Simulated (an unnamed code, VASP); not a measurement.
# Cross-check of Zn10In18Sn11O59 (amorphous 30In2O3-33ZnO-37SnO2 (mol %)) between VASP and the unnamed code, part 2 of 2

One calculation is typed for both programs; each brings its own data sets. How far apart do they land? Of the first pair: The structure shown is the end of the unnamed-code relaxation below.

VASP 6.6.1 and the unnamed code.

So far. Step 3 (VASP: single point, PBE, relaxed atoms in a fixed cell …): The run ends at a pressure of -0.74 GPa, with forces up to 0.11 eV/Å. Step 5 (VASP: single point, PBE, pair 2): The run ends at a pressure of 2.15 GPa, with forces up to 1.2 eV/Å.

## 6. The unnamed code: single point, PBE, pair 2

Level of this step: the unnamed code beside VASP: Kohn-Sham DFT, plane waves, PBE (unnamed code).

The same cell, functional, mesh and smearing now go to the unnamed code, which takes its cutoff from its data sets.

The cell is taken from a series of runs on this material, whose earlier steps may have relaxed, scaled, displaced or heated it; both programs get it as it stands.

input.yaml reads:

```yaml
crystal:
  lattice:
    - [10.94262, 0.0, 0.0]
    - [0.0, 10.94262, 0.0]
    - [0.0, 0.0, 10.94262]
  atoms:
    - { symbol: In, position: [0.18682, 0.00596, 0.19248] }
    - { symbol: In, position: [0.2492, 0.08664, 0.85961] }
    - { symbol: In, position: [0.70592, 0.18632, 0.52836] }
    - { symbol: In, position: [0.77623, 0.29328, 0.01212] }
    - { symbol: In, position: [0.81005, 0.51737, 0.27543] }
    - { symbol: In, position: [0.42542, 0.13791, 0.60699] }
    - { symbol: In, position: [0.46478, 0.018, 0.28883] }
    - { symbol: In, position: [0.61825, 0.60811, 0.07042] }
    - { symbol: In, position: [0.10749, 0.67519, 0.43656] }
    - { symbol: In, position: [0.15845, 0.81036, 0.91682] }
    - { symbol: In, position: [0.46119, 0.84488, 0.03973] }
    - { symbol: In, position: [0.28825, 0.71759, 0.21791] }
    - { symbol: In, position: [0.85293, 0.70446, 0.56374] }
    - { symbol: In, position: [0.70217, 0.85224, 0.28309] }
    - { symbol: In, position: [0.27358, 0.52118, 0.93326] }
    - { symbol: In, position: [0.1827, 0.37766, 0.67901] }
    - { symbol: In, position: [0.69294, 0.05295, 0.78838] }
    - { symbol: In, position: [0.97244, 0.78151, 0.14367] }
    - { symbol: Zn, position: [0.90572, 0.98993, 0.50519] }
    - { symbol: Zn, position: [0.60226, 0.07822, 0.03906] }
    - { symbol: Zn, position: [0.93335, 0.44358, 0.55684] }
    - { symbol: Zn, position: [0.05508, 0.30698, 0.95201] }
    - { symbol: Zn, position: [0.62258, 0.66203, 0.79145] }
    - { symbol: Zn, position: [0.43334, 0.88885, 0.78226] }
    - { symbol: Zn, position: [0.99967, 0.16165, 0.67216] }
    - { symbol: Zn, position: [0.98607, 0.02793, 0.94439] }
    - { symbol: Zn, position: [0.32259, 0.44377, 0.39059] }
    - { symbol: Zn, position: [0.814, 0.80767, 0.87735] }
    - { symbol: Sn, position: [0.50333, 0.34477, 0.80958] }
    - { symbol: Sn, position: [0.16699, 0.89048, 0.6291] }
[... 62 atom lines left out ...]
    - { symbol: O, position: [0.6469, 0.22612, 0.88627] }
    - { symbol: O, position: [0.39234, 0.19734, 0.79786] }
    - { symbol: O, position: [0.1802, 0.5356, 0.56189] }
    - { symbol: O, position: [0.5595, 0.96449, 0.89611] }
    - { symbol: O, position: [0.97357, 0.58591, 0.15698] }
    - { symbol: O, position: [0.73844, 0.68152, 0.20806] }
kpoints:
  mp_grid: { grid: [1, 1, 1] }
hamiltonian:
  xc: pbe
  pseudopotentials: { kind: paw, paw: { folder: soft_1 } }
scf:
  occupations: { method: gaussian, width: 0.05 }
output:
  forces: true
```

On the command line:

```bash
$ dft run input.yaml --threads 4 --pin off --max-ram 8192MiB --backend cpu --events-out ev --progress --plain --runs-dir out
```

Numbers of over 12 decimals in the logs are rounded to 6 here.

The program printed:

```text
[...]
Crystal: 98 atoms, lattice volume = 1310.280 Å³
Basis set: ecut = 420 eV, 25677 PW (Γ), exchange–correlation on 150×150×150 points (8 copies of the dense FFT grid, shifted against one another)
Bands: 529, of which v1, the nominal top of the filled ones, is band 431 counted from 1 (430 counted from 0)
Symmetry: 1 space group operations
[...]
k-points: 1
[...]
atom   5  In     0.29820815    -0.19846536    -0.03022062
  atom   6  In    -0.47917745     0.15893240    -0.32475444
  atom   7  In    -0.04743500     0.80075426     0.74314648
  atom   8  In    -0.52325244    -0.16576536    -0.10023367
[...]
atom  95  O      0.55857537    -0.19516938    -0.03230287
  atom  96  O     -0.19053696     0.10630311     0.25345706
  atom  97  O     -0.44858977     0.12388595    -0.29264199
  atom  98  O      0.27308976     0.17853055    -0.17479479
  max |Σ_I F_I| component: 3.29e-5 eV/Å
[key lines of the parts left out:]
SCF converged after 14 iterations
Free energy (F): -233688.646334 eV
Fermi energy:    8.239891 eV
```

Run time: 25 s. Hardware: 4 threads of Arm Neoverse V2, shared host; peak memory 2.1 GiB.

## 7. Differences

What differs besides the data sets and the points named for the pairs above, as far as they apply: the cutoff is 420 eV in the unnamed code and 520 eV in VASP (PREC = Accurate, projectors in real space). Total energies have different zeros and are not compared.

Both answers:

```tsv
quantity	unnamed code	VASP	difference
gap on the k mesh (eV)	0.226	0.212	+0.014
```

Forces on 10 of the 98 atoms, those with the largest forces and the largest differences (eV/Å; atoms numbered as in POSCAR):

```tsv
atom	unnamed code x, y, z	VASP x, y, z
In4	0.161, 0.869, -0.508	0.176, 0.879, -0.524
In7	-0.047, 0.801, 0.743	-0.054, 0.810, 0.756
In10	0.647, -0.852, -0.513	0.639, -0.862, -0.511
Sn30	0.496, -0.897, 0.202	0.494, -0.887, 0.188
O42	-0.101, 0.898, -0.031	-0.130, 0.907, -0.025
O52	0.698, -0.728, 0.214	0.698, -0.721, 0.209
O53	0.499, 0.322, -0.176	0.535, 0.345, -0.211
O79	0.852, 0.084, -0.414	0.833, 0.070, -0.395
O81	0.060, -0.268, -0.097	0.018, -0.339, -0.099
O89	0.440, 0.226, -0.373	0.439, 0.190, -0.331
```

The forces differ by 17 meV/Å r.m.s., which is 5.1 % of the r.m.s. force of 0.339 eV/Å (both taken over all components). A gap on the mesh is an upper bound, since the band edges may lie between its points.

## 8. The unnamed code: relaxation, PBE

The two programs are compared at the cell with which this relaxation starts, whose forces are those of its first step. The cell compared in this pair holds 1303.87 Å³, against 1310.28 Å³ for the pair before.

The structure compared here is the start of the unnamed-code relaxation; VASP solves that cell, so the two are compared at the walk's first step.

input.yaml reads:

```yaml
crystal:
  lattice:
    - [11.06229, 0.02599, 0.17261]
    - [0.02573, 10.76595, -0.00427]
    - [0.17088, -0.00427, 10.95075]
  atoms:
    - { symbol: In, position: [0.18179, 0.99805, 0.19805] }
    - { symbol: In, position: [0.25004, 0.0929, 0.86037] }
    - { symbol: In, position: [0.70728, 0.1836, 0.53062] }
    - { symbol: In, position: [0.77009, 0.29743, 0.01042] }
    - { symbol: In, position: [0.81067, 0.51597, 0.27946] }
    - { symbol: In, position: [0.42321, 0.14983, 0.58593] }
    - { symbol: In, position: [0.46001, 0.01889, 0.29196] }
    - { symbol: In, position: [0.61493, 0.60593, 0.07749] }
    - { symbol: In, position: [0.10627, 0.67599, 0.43699] }
    - { symbol: In, position: [0.16278, 0.80815, 0.91365] }
    - { symbol: In, position: [0.46542, 0.8454, 0.03473] }
    - { symbol: In, position: [0.29428, 0.7084, 0.21543] }
    - { symbol: In, position: [0.85195, 0.70348, 0.5757] }
    - { symbol: In, position: [0.70728, 0.86358, 0.27223] }
    - { symbol: In, position: [0.27539, 0.52255, 0.92937] }
    - { symbol: In, position: [0.1834, 0.38151, 0.67942] }
    - { symbol: In, position: [0.7064, 0.00938, 0.77384] }
    - { symbol: In, position: [0.974, 0.77416, 0.15157] }
    - { symbol: Zn, position: [0.91409, 0.98088, 0.49816] }
    - { symbol: Zn, position: [0.58284, 0.09222, 0.02152] }
    - { symbol: Zn, position: [0.92598, 0.42979, 0.55001] }
    - { symbol: Zn, position: [0.05725, 0.30395, 0.95623] }
    - { symbol: Zn, position: [0.62181, 0.66558, 0.79085] }
    - { symbol: Zn, position: [0.43128, 0.90296, 0.76965] }
    - { symbol: Zn, position: [0.99776, 0.15727, 0.68535] }
    - { symbol: Zn, position: [0.97271, 0.01976, 0.95585] }
    - { symbol: Zn, position: [0.32042, 0.43537, 0.40792] }
    - { symbol: Zn, position: [0.811, 0.79583, 0.91514] }
    - { symbol: Sn, position: [0.50186, 0.34318, 0.81268] }
    - { symbol: Sn, position: [0.16929, 0.89419, 0.62712] }
[... 62 atom lines left out ...]
    - { symbol: O, position: [0.63408, 0.22889, 0.89765] }
    - { symbol: O, position: [0.38378, 0.20741, 0.78137] }
    - { symbol: O, position: [0.19539, 0.5328, 0.5515] }
    - { symbol: O, position: [0.55379, 0.96926, 0.88511] }
    - { symbol: O, position: [0.96933, 0.57442, 0.16217] }
    - { symbol: O, position: [0.75224, 0.68817, 0.19633] }
kpoints:
  mp_grid: { grid: [1, 1, 1] }
hamiltonian:
  xc: pbe
  pseudopotentials: { kind: paw, paw: { folder: soft_1 } }
scf:
  occupations: { method: gaussian, width: 0.05 }
output:
  forces: true
  eigenvalues: true
  stress: true
relax:
  f_tol: 0.05
  max_steps: 70
```

The program printed:

```text
[...]
Crystal: 98 atoms, lattice volume = 1303.866 Å³
Basis set: ecut = 420 eV, 25499 PW (Γ), exchange–correlation on 150×144×150 points (8 copies of the dense FFT grid, shifted against one another)
Bands: 529, of which v1, the nominal top of the filled ones, is band 431 counted from 1 (430 counted from 0)
Symmetry: 1 space group operations
[...]
k-points: 1
[...]
- { symbol: O, position: [0.221201, 0.743330, 0.738416] }
    - { symbol: O, position: [0.012467, 0.814357, 0.556875] }
    - { symbol: O, position: [0.588676, 0.021004, 0.612965] }
    - { symbol: O, position: [0.674679, 0.643861, 0.530463] }
    - { symbol: O, position: [0.676881, 0.429811, 0.124503] }
    - { symbol: O, position: [0.917428, 0.563283, 0.685823] }
    - { symbol: O, position: [0.083238, 0.048809, 0.551119] }
[...]
- { symbol: O, position: [0.192835, 0.532960, 0.552937] }
    - { symbol: O, position: [0.553281, 0.967483, 0.886512] }
    - { symbol: O, position: [0.969729, 0.572224, 0.159354] }
    - { symbol: O, position: [0.755877, 0.689786, 0.194743] }
```

Wall time 2.5 min (4 threads of Arm Neoverse V2, shared host); peak memory 2.1 GiB.

## 9. VASP: single point, PBE, start cell, pair 3

The same cell, functional, mesh and smearing now go to VASP, with its own data sets.

INCAR reads:

```
SYSTEM = Zn10In18Sn11O59
PREC = Accurate
ENCUT = 520
EDIFF = 1E-06
NELM = 120
ISMEAR = 0
SIGMA = 0.05
LREAL = Auto
ALGO = Normal
GGA = PE
NBANDS = 504
LORBIT = 11
LWAVE = .FALSE.
LCHARG = .FALSE.
ISIF = 2
LASPH = .TRUE.
GGA_COMPAT = .FALSE.
EFERMI = MIDGAP
NCORE = 2
```

POSCAR reads:

```
Zn10In18Sn11O59
1.0
   11.0622900000      0.0259900000      0.1726100000
    0.0257300000     10.7659500000     -0.0042700000
    0.1708800000     -0.0042700000     10.9507500000
In Zn Sn O
18 10 11 59
Direct
    0.1817867431      0.9980467150      0.1980488505
    0.2500376481      0.0929017242      0.8603737362
    0.7072770210      0.1835958390      0.5306212696
    0.7700906353      0.2974312395      0.0104234584
    0.8106703304      0.5159715551      0.2794578812
    0.4232144351      0.1498337429      0.5859314427
    0.4600063652      0.0188920720      0.2919598174
    0.6149331023      0.6059334066      0.0774872710
    0.1062740407      0.6759927247      0.4369876517
    0.1627765902      0.8081470490      0.9136501080
    0.4654202583      0.8454016605      0.0347258110
    0.2942844678      0.7083974416      0.2154307618
    0.8519505318      0.7034786568      0.5757001733
    0.7072822782      0.8635819550      0.2722282493
    0.2753900111      0.5225466422      0.9293697879
    0.1833964027      0.3815115857      0.6794213183
    0.7064021362      0.0093763112      0.7738381357
    0.9740009533      0.7741567545      0.1515680063
    0.9140907307      0.9808767380      0.4981583127
    0.5828403849      0.0922207404      0.0215226997
    0.9259797154      0.4297885762      0.5500081582
    0.0572466568      0.3039485836      0.9562282506
    0.6218092251      0.6655814036      0.7908509958
    0.4312804727      0.9029558389      0.7696470378
    0.9977628064      0.1572731222      0.6853455442
    0.9727059980      0.0197568124      0.9558510220
    0.3204211902      0.4353739410      0.4079219364
    0.8110023880      0.7958266304      0.9151438082
    0.5018580731      0.3431770393      0.8126785511
    0.1692896201      0.8941875033      0.6271165993
[... 62 atom lines left out ...]
    0.6340839321      0.2288932346      0.8976488502
    0.3837761940      0.2074096656      0.7813658453
    0.1953890764      0.5327980110      0.5515009419
    0.5537924711      0.9692582972      0.8851127653
    0.9693299700      0.5744220958      0.1621657636
    0.7522442498      0.6881684862      0.1963330000
```

KPOINTS reads:

```
Automatic mesh
0
Gamma
1 1 1
0 0 0
```

PAW data sets: In_d, Zn, Sn_d and O (PBE family, release 64).

On the command line:

```bash
$ mpirun -np 8 vasp_gam
```

The program printed:

```text
[... set-up lines as in an earlier step ...]
 entering main loop
       N       E                     dE             d eps       ncg     rms          rms(c)
DAV:   1     0.217634360597E+05    0.21763E+05   -0.35682E+05  1008   0.288E+03
DAV:   2     0.558365617766E+04   -0.16180E+05   -0.15508E+05  1008   0.904E+02
DAV:   3     0.433946532656E+03   -0.51497E+04   -0.48823E+04  1008   0.388E+02
DAV:   4    -0.554281547291E+03   -0.98823E+03   -0.95230E+03  1176   0.172E+02
[...]
DAV:  20    -0.531102953392E+03    0.71304E-07   -0.11764E-05  1112   0.185E-02    0.790E-03
DAV:  21    -0.531102954433E+03   -0.10406E-05   -0.65148E-06   888   0.101E-02    0.417E-03
DAV:  22    -0.531102954279E+03    0.15389E-06   -0.15363E-06   600   0.585E-03
   1 F= -.53110295E+03 E0= -.53110295E+03  d E =-.277318E-11
```

Hardware: 8 MPI ranks of AMD EPYC 7R43 (Zen 3), shared host.

Parts of OUTCAR (step 9):

```text
  FREE ENERGIE OF THE ION-ELECTRON SYSTEM (eV)
  ---------------------------------------------------
  free  energy   TOTEN  =      -531.1029542791 eV

  energy  without entropy=     -531.1029542791  energy(sigma->0) =     -531.10295428

[... 1 part as in an earlier step ...]
```

The run ends at a pressure of 2.10 GPa, with forces up to 0.21 eV/Å.

## 10. Comparison

Forces on 7 of the 98 atoms, those with the largest forces and the largest differences (eV/Å; atoms numbered as in POSCAR):

```tsv
atom	unnamed code x, y, z	VASP x, y, z
In18	-0.085, -0.085, -0.036	-0.131, -0.109, -0.057
Zn21	0.094, 0.112, -0.015	0.120, 0.132, -0.019
O65	-0.107, -0.065, 0.028	-0.158, 0.032, 0.037
O81	-0.090, -0.074, 0.022	-0.122, -0.113, 0.032
O85	-0.114, 0.033, 0.019	-0.167, 0.027, 0.025
O89	-0.077, -0.048, 0.034	-0.126, -0.149, 0.067
O95	-0.115, -0.043, -0.019	-0.160, -0.054, -0.047
```

The forces differ by 20 meV/Å r.m.s., which is 33.5 % of the r.m.s. force of 0.059 eV/Å (both taken over all components).

## 11. Outcome

```json
{
 "r.m.s. force difference (single point, PBE, relaxed atoms in a fixed cell, pair 1)": "19 meV/Å",
 "r.m.s. force difference (single point, PBE, pair 2)": "5.1 % of the r.m.s. force",
 "r.m.s. force difference (single point, PBE, start cell, pair 3)": "20 meV/Å"
}
```

The r.m.s. force difference is 5.1 % of the r.m.s. force (single point, PBE, pair 2), beyond the 3 % picked in this series as the mark of a large difference. What causes the difference of the single point, PBE, relaxed atoms in a fixed cell, pair 1 pair stays open here. What causes the difference of the single point, PBE, pair 2 pair stays open here. What causes the difference of the single point, PBE, start cell, pair 3 pair stays open here. 2 further pairs of this series are not shown here. Such differences can come from data sets, numerical settings and the points named under the comparisons, not from the functional's error against experiment.

[Lines on the potential files, build, host, timing and source positions are cut from VASP's logs without a mark.]

[Logs are printed without paths, hosts, clocks, repeated set-up lines and the standing remarks that a program may print on its own settings, such as how far it seeks lower states.]

[Hosts, paths, dates, database ids (printed as entryN), source tags and the programs' standing remarks are cut or masked in the printed files.]

[VASP runs that did not converge can be left out without a line of their own.]
